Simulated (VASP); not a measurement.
Output of a VASP run:

### OSZICAR
```
...
RMM:   7    -0.211714485620E+02   -0.32393E-01   -0.19021E+00  2107   0.649E+00    0.377E+00
RMM:   8    -0.211853699734E+02   -0.13921E-01   -0.37504E-01  1951   0.363E+00    0.122E+00
RMM:   9    -0.211786946464E+02    0.66753E-02   -0.29558E-01  2125   0.283E+00    0.810E-01
RMM:  10    -0.211715550957E+02    0.71396E-02   -0.62856E-02  2071   0.159E+00    0.384E-01
RMM:  11    -0.211747963011E+02   -0.32412E-02   -0.32301E-02  2295   0.864E-01    0.303E-01
RMM:  12    -0.211752008267E+02   -0.40453E-03   -0.97703E-03  2273   0.511E-01    0.764E-02
RMM:  13    -0.211756328308E+02   -0.43200E-03   -0.45655E-03  2331   0.290E-01    0.481E-02
RMM:  14    -0.211758010253E+02   -0.16819E-03   -0.15353E-03  2319   0.219E-01    0.422E-02
RMM:  15    -0.211758560837E+02   -0.55058E-04   -0.10387E-03  2209   0.145E-01    0.348E-02
RMM:  16    -0.211759043266E+02   -0.48243E-04   -0.49388E-04  2024   0.855E-02    0.537E-02
RMM:  17    -0.211759148503E+02   -0.10524E-04   -0.19023E-04  1911   0.611E-02    0.449E-02
RMM:  18    -0.211759194234E+02   -0.45731E-05   -0.54372E-05  1497   0.426E-02
   1 F= -.21175919E+02 E0= -.21175919E+02  d E =-.211759E+02
       N       E                     dE             d eps       ncg     rms          rms(c)
DAV:   1    -0.213239578802E+02   -0.14804E+00   -0.13546E+01  1648   0.171E+01    0.348E+00
RMM:   2    -0.213597113423E+02   -0.35753E-01   -0.47653E-01  1635   0.432E+00    0.691E-01
RMM:   3    -0.213675651788E+02   -0.78538E-02   -0.90566E-02  1938   0.188E+00    0.929E-01
RMM:   4    -0.213684472633E+02   -0.88208E-03   -0.14860E-02  2133   0.658E-01    0.917E-01
RMM:   5    -0.213675891318E+02    0.85813E-03   -0.78628E-03  1818   0.440E-01    0.188E-01
RMM:   6    -0.213693370305E+02   -0.17479E-02   -0.85268E-03  1831   0.438E-01    0.631E-01
RMM:   7    -0.213678046267E+02    0.15324E-02   -0.23579E-03  1765   0.270E-01    0.248E-01
RMM:   8    -0.213677357315E+02    0.68895E-04   -0.45151E-03  1944   0.279E-01    0.393E-02
RMM:   9    -0.213677021720E+02    0.33560E-04   -0.72056E-04  1697   0.160E-01    0.109E-01
RMM:  10    -0.213677353153E+02   -0.33143E-04   -0.33110E-04  1812   0.770E-02    0.116E-01
RMM:  11    -0.213677565391E+02   -0.21224E-04   -0.15996E-04  1692   0.469E-02    0.899E-02
RMM:  12    -0.213677618193E+02   -0.52802E-05   -0.39214E-05  1196   0.279E-02
   2 F= -.21367762E+02 E0= -.21367762E+02  d E =-.191842E+00
       N       E                     dE             d eps       ncg     rms          rms(c)
DAV:   1    -0.213898813943E+02   -0.22125E-01   -0.15076E+01  1600   0.181E+01    0.393E+00
RMM:   2    -0.214297325519E+02   -0.39851E-01   -0.53631E-01  1624   0.464E+00    0.821E-01
RMM:   3    -0.214390924813E+02   -0.93599E-02   -0.10683E-01  1951   0.201E+00    0.103E+00
RMM:   4    -0.214397040174E+02   -0.61154E-03   -0.15294E-02  2102   0.686E-01    0.930E-01
RMM:   5    -0.214403173111E+02   -0.61329E-03   -0.19690E-02  1798   0.650E-01    0.581E-01
RMM:   6    -0.214395396648E+02    0.77765E-03   -0.21287E-03  1832   0.330E-01    0.365E-01
RMM:   7    -0.214390170501E+02    0.52261E-03   -0.37245E-03  1876   0.286E-01    0.826E-02
RMM:   8    -0.214390570387E+02   -0.39989E-04   -0.72127E-04  1805   0.150E-01    0.589E-02
RMM:   9    -0.214390924561E+02   -0.35417E-04   -0.38342E-04  1901   0.768E-02    0.237E-02
RMM:  10    -0.214391050011E+02   -0.12545E-04   -0.12714E-04  1591   0.439E-02    0.348E-02
RMM:  11    -0.214391099190E+02   -0.49179E-05   -0.54051E-05  1518   0.371E-02
   3 F= -.21439110E+02 E0= -.21439110E+02  d E =-.263190E+00
```

OUTCAR:
```
------------------------ aborting loop because EDIFF is reached ----------------------------------------
  FORCE on cell =-STRESS in cart. coord.  units (eV):
  Direction    XX          YY          ZZ          XY          YZ          ZX
  --------------------------------------------------------------------------------------
  Total       -0.0561665     -0.0561665      0.0333402     -0.0000000      0.0000000     -0.0000000
  in kB       -1.1894697     -1.1894697      0.7060636     -0.0000000      0.0000000     -0.0000000
  external PRESSURE =      -0.5576253 kB  Pullay stress =       0.0000000 kB
  volume of cell :       75.65
      direct lattice vectors                 reciprocal lattice vectors
     3.686460784  0.000000000  0.000000000     0.271262888  0.156613700  0.000000000
    -1.843230392  3.192568712  0.000000000     0.000000000  0.313227401  0.000000000
     0.000000000  0.000000000  6.428135973     0.000000000  0.000000000  0.155566093
 POSITION                                       TOTAL-FORCE (eV/Angst)
 -----------------------------------------------------------------------------------
      0.00000      0.00000      0.00000        -0.000000      0.000000      0.000000
     -0.00000      2.12838      1.44815        -0.000000      0.000000     -0.005484
      1.84323      1.06419      4.97999         0.000000     -0.000000      0.005484
 -----------------------------------------------------------------------------------
    total drift:                                0.000000      0.000000      0.000000
  FREE ENERGIE OF THE ION-ELECTRON SYSTEM (eV)
  ---------------------------------------------------
  free  energy   TOTEN  =       -21.4391099190 eV

  energy  without entropy=      -21.4391099190  energy(sigma->0) =      -21.43910992

 reached required accuracy - stopping structural energy minimisation
```
(Selected blocks of OUTCAR.)

### POSCAR
```
ZrS2
1
    3.6864607841    -0.0000000000     0.0000000000
   -1.8432303920     3.1925687116     0.0000000000
    0.0000000000     0.0000000000     6.4281359730
Zr S
1 2
Direct
  0.0000000000   0.0000000000   0.0000000000
  0.3333330000   0.6666670000   0.2500000000
  0.6666670000   0.3333330000   0.7500000000
```

Reconstruct the remaining input files.

Several could match; the one computed here: the input of the run itself, PBE GGA, plane waves, VASP's PBE PAW potentials (set 64).

### KPOINTS
```
Automatic mesh
0
Gamma
9 9 5
0 0 0
```

**INCAR**
```
! general
SYSTEM  = ZrS2
PREC    = Normal
ENCUT   = 400
LREAL   = .FALSE.   ! projection in real space or not
LASPH   = .TRUE.   ! aspherical one-centre terms

! electronic loop
EDIFF   = 1E-5   ! SCF stop (eV)
NELM    = 100
NELMIN  = 4
ALGO    = Fast   ! Davidson, then RMM-DIIS
LMAXMIX = 4   ! l cut-off of mixed one-centre charges

! smearing
ISMEAR  = 0
SIGMA   = 0.05

! functional
GGA     = PE

! ions
IBRION  = 2   ! conjugate gradients
NSW     = 20   ! most ionic steps
ISIF    = 2
EDIFFG  = -0.03

! output
LWAVE   = .FALSE.
LCHARG  = .FALSE.
```

POTCAR, in this order: Zr_sv S (PBE.64 set). Program: vasp_std.

Without a dispersion term in the relaxation, distances and binding between the weakly bound layers, chains or molecules are unreliable, and so is what depends on them.

The compound is ZrS2 in the 1T layered structure. This run relaxes the ions in a fixed cell. Symmetry was kept, so distortions that lower it aren't found.
